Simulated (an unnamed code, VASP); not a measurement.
# Cross-check of Al50SO74 (partly crystallised Al2O3) between VASP and the unnamed code, part 2 of 2

Aim: how closely do two programs agree when they are given the same cell, functional and k mesh? Of the first pair: The structure shown is the start of the unnamed-code relaxation below; VASP solves that cell, so the two are compared at the walk's first step.

VASP 6.6.1 and the unnamed code.

So far. Step 3 (VASP: single point, PBE, start cell, pair 1): The run ends at a pressure of -2.97 GPa, with forces up to 14 eV/Å.

## Step 6: VASP: single point, PBE, relaxed atoms in a fixed cell, pair 2

Level of this step: PBE, zero-moment start; plane waves and PAW (Al, O, S) (VASP).

The same cell, functional, mesh and smearing now go to VASP, with its own data sets.

INCAR

```
SYSTEM = Al50SO74
PREC = Accurate
ENCUT = 520
EDIFF = 1E-06
NELM = 200
ISMEAR = -1
SIGMA = 0.025
LREAL = Auto
ALGO = Normal
GGA = PE
NBANDS = 400
ISPIN = 2
MAGMOM = 0 -0 -0 0 -0 0 0 0 0 0 -0 0 -0 -0 -0 -0 0 0 -0 0 0 0 -0 0 -0 -0 0 0 0 0 -0 -0 -0 -0 0 -0 0 -0 0 -0 0 -0 0 -0 0 -0 -0 0 -0 -0 0 0 0 0 0 -0 0 -0 0 0 0 0 -0 -0 -0 -0 -0 -0 0 -0 -0 0 -0 -0 0 -0 0 0 -0 -0 0 -0 0 -0 0 0 0 -0 0 0 0 -0 -0 0 -0 -0 0 0 0 0 -0 0 0 0 0 0 -0 -0 0 -0 -0 -0 0 0 0 -0 -0 0 -0 -0 -0 -0 0 0 -0
LORBIT = 11
LWAVE = .FALSE.
LCHARG = .FALSE.
ISIF = 2
LASPH = .TRUE.
GGA_COMPAT = .FALSE.
NCORE = 4
```

POSCAR

```
Al50SO74
1.0
   11.1542000000      0.0000000000      0.0000000000
    0.0000000000     11.1542000000      0.0000000000
    0.0000000000      0.0000000000     11.1542000000
Al O S
50 74 1
Direct
    0.9054200000      0.1042900000      0.5660500000
    0.8977200000      0.9395800000      0.7657200000
    0.8480500000      0.8136700000      0.5099100000
    0.5948200000      0.8001800000      0.3890200000
[... 2 atom lines left out ...]
    0.5806100000      0.2037400000      0.6860900000
[... 5 atom lines left out ...]
    0.9537000000      0.6328500000      0.6964300000
[... 3 atom lines left out ...]
    0.5776600000      0.0913900000      0.4356100000
    0.1821100000      0.2808500000      0.3187700000
    0.9512100000      0.5956300000      0.1495800000
    0.6753900000      0.5269000000      0.2901500000
    0.9410100000      0.5600400000      0.4444700000
    0.2052400000      0.6025800000      0.2905100000
[... 1 atom line left out ...]
    0.4007400000      0.4331700000      0.2377800000
[... 1 atom line left out ...]
    0.8751000000      0.2587200000      0.3693500000
    0.9621300000      0.2893500000      0.1291100000
    0.4303400000      0.2891400000      0.4425500000
[... 2 atom lines left out ...]
    0.6883900000      0.7070900000      0.1028300000
[... 3 atom lines left out ...]
    0.0141200000      0.8019200000      0.3113200000
[... 1 atom line left out ...]
    0.9836100000      0.3685500000      0.6356300000
[... 1 atom line left out ...]
    0.1873500000      0.5558100000      0.5789100000
[... 1 atom line left out ...]
    0.6331500000      0.2669700000      0.2371900000
[... 6 atom lines left out ...]
    0.4316200000      0.6115200000      0.4292000000
[... 2 atom lines left out ...]
    0.8396000000      0.0991500000      0.4102700000
    0.5953700000      0.6374700000      0.3720700000
[... 3 atom lines left out ...]
    0.6773000000      0.8212800000      0.5335300000
    0.5991900000      0.2436600000      0.3964000000
[... 4 atom lines left out ...]
    0.9901600000      0.7620400000      0.1348600000
[... 4 atom lines left out ...]
    0.2136300000      0.4354300000      0.2637100000
[... 3 atom lines left out ...]
    0.4604400000      0.6051700000      0.6006600000
[... 3 atom lines left out ...]
    0.4292500000      0.4485500000      0.4107100000
[... 3 atom lines left out ...]
    0.9960500000      0.4458700000      0.1366800000
    0.7774500000      0.6048300000      0.1867400000
[... 2 atom lines left out ...]
    0.4822400000      0.3128200000      0.6135100000
[... 3 atom lines left out ...]
    0.9267800000      0.4804600000      0.7427900000
[... 1 atom line left out ...]
    0.8819600000      0.6614800000      0.5575500000
[... 4 atom lines left out ...]
    0.7065600000      0.2667500000      0.7470200000
[... 4 atom lines left out ...]
    0.8361000000      0.8248700000      0.3505700000
[... 1 atom line left out ...]
    0.9371800000      0.6004800000      0.9817400000
[... 5 atom lines left out ...]
    0.0186100000      0.2685800000      0.2969800000
[... 3 atom lines left out ...]
    0.0126600000      0.6261200000      0.3181600000
    0.5779200000      0.4202800000      0.2185500000
    0.7961800000      0.2660900000      0.2207300000
    0.0261400000      0.8198500000      0.4763700000
[... 4 atom lines left out ...]
    0.0499400000      0.4794900000      0.5342300000
[... 2 atom lines left out ...]
    0.9122600000      0.2632700000      0.5435200000
[... 2 atom lines left out ...]
    0.7848700000      0.4397200000      0.4321800000
```

KPOINTS

```
Automatic mesh
0
Gamma
1 1 1
0 0 0
```

Potentials, in the order of the species: Al, O and S (PBE family, release 64).

Command:

```bash
> mpirun -np 16 vasp_gam
```

What it wrote:

```text
[... set-up lines as in an earlier step ...]
 entering main loop
       N       E                     dE             d eps       ncg     rms          rms(c)
DAV:   1     0.493145605079E+04    0.49315E+04   -0.35025E+05  1632   0.148E+03
DAV:   2    -0.610885933480E+03   -0.55423E+04   -0.53421E+04  1976   0.351E+02
DAV:   3    -0.103455985202E+04   -0.42367E+03   -0.42049E+03  1920   0.101E+02
DAV:   4    -0.104196184310E+04   -0.74020E+01   -0.73755E+01  1920   0.147E+01
[...]
DAV:  17    -0.918315387544E+03    0.75092E-05   -0.18980E-05  1872   0.198E-02    0.121E-02
DAV:  18    -0.918315387669E+03   -0.12540E-06   -0.32353E-05  1920   0.133E-02    0.727E-03
DAV:  19    -0.918315388463E+03   -0.79419E-06   -0.73403E-06  1832   0.525E-03
   1 F= -.91831539E+03 E0= -.91831539E+03  d E =-.141562E-10  mag=    -0.0000
```

Hardware: 16 MPI ranks of Intel Xeon Platinum 8259CL at 2.50GHz (Skylake/Cascade Lake), shared host.

From OUTCAR (step 6):

```text
 magnetization (x)
# of ion       s       p       d       tot
------------------------------------------
    1       -0.000  -0.000   0.000  -0.000
    2        0.000   0.000   0.000   0.000
    3       -0.000   0.000   0.000   0.000
    4       -0.000  -0.000   0.000  -0.000
    5       -0.000  -0.000   0.000  -0.000
    6       -0.000  -0.000   0.000  -0.000
    7       -0.000   0.000   0.000   0.000
    8        0.000   0.000   0.000   0.000
    9        0.000  -0.000   0.000  -0.000
   10        0.000   0.000   0.000   0.000
   11       -0.000  -0.000   0.000  -0.000
   12       -0.000  -0.000   0.000  -0.000
   13       -0.000   0.000   0.000  -0.000
[...]
--------------------------------------------------
tot          0.000   0.000   0.000   0.000

[... 1 part as in an earlier step ...]

[... 1 further part left out ...]
[key lines of the parts left out:]
E-fermi :   4.7824
```

The run ends at a pressure of -4.06 GPa, with forces up to 0.055 eV/Å.

## Step 7: Comparison

Compared:

| quantity | unnamed code | VASP | difference |
| --- | --- | --- | --- |
| gap on the k mesh (eV) | 3.419 | 3.403 | +0.015 |

The largest component of a force difference here is 32 meV/Å. A gap on the mesh is an upper bound, since the band edges may lie between its points.

## Step 8: What came out

| Quantity | Value |
| --- | --- |
| r.m.s. force difference (single point, PBE, start cell, pair 1) | 1.1 % of the r.m.s. force |
| difference in gap on the k mesh (single point, PBE, relaxed atoms in a fixed cell, pair 2) | 0.015 eV |
| r.m.s. force difference (single point, PBE, relaxed atoms in a fixed cell, pair 2) | 8.8 meV/Å |

In words: The r.m.s. force difference is 8.8 meV/Å (single point, PBE, relaxed atoms in a fixed cell, pair 2), within the 12 meV/Å picked in this series as the mark of a large difference. Such differences can come from data sets, numerical settings and the points named under the comparisons, not from the functional's error against experiment.

[Lines on the potential files, build, host, timing and source positions are cut from VASP's logs without a mark.]

[Logs are printed without paths, hosts, clocks, repeated set-up lines and the standing remarks that a program may print on its own settings, such as how far it seeks lower states.]

[Hosts, paths, dates, database ids (printed as entryN), source tags and the programs' standing remarks are cut or masked in the printed files.]

[VASP runs that did not converge can be left out without a line of their own.]
